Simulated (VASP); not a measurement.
Consider the following.

```xyz
2
Lattice="2.9497 0.0000 0.0000 0.0000 2.9497 0.0000 0.0000 0.0000 2.9497" Properties=species:S:1:pos:R:3 pbc="T T T"
Ti     0.0000     0.0000     0.0000
Co     1.4748     1.4748     1.4748
```

Method: r2SCAN meta-GGA, VASP's PBE PAW potentials (set 64) (plane waves; VASP). Run with 480 eV cut-off, 12×12×12 Γ-centred mesh, first-order Methfessel-Paxton smearing of 0.10 eV, potentials Ti_sv Co.

Each relaxation starts from this cell; other phases were not tried. The starting cell was not relaxed at this level and is already under 0.42 GPa, so the volume changes below are smaller than those from zero pressure.

The cell is relaxed at 1 GPa. What happens?

The volume per atom goes from 12.83 to 12.79 Å³ (-0.3 %), and the cell becomes a = b = c = 2.9467 Å, α = β = γ = 90.00°, space group Pm-3m.

The cell is relaxed at 2 GPa. What happens?

The volume per atom goes from 12.83 to 12.73 Å³ (-0.8 %), and the cell becomes a = b = c = 2.942 Å, α = β = γ = 90.00°, space group Pm-3m.

Failed runs are left out, and for metals the shear rows, which the mesh's noise covers.

The compound is TiCo in the CsCl type structure. The run is not spin-polarised, so no magnetic state was tried. The electron count is odd and the run is not spin-polarised, which forces a metal.
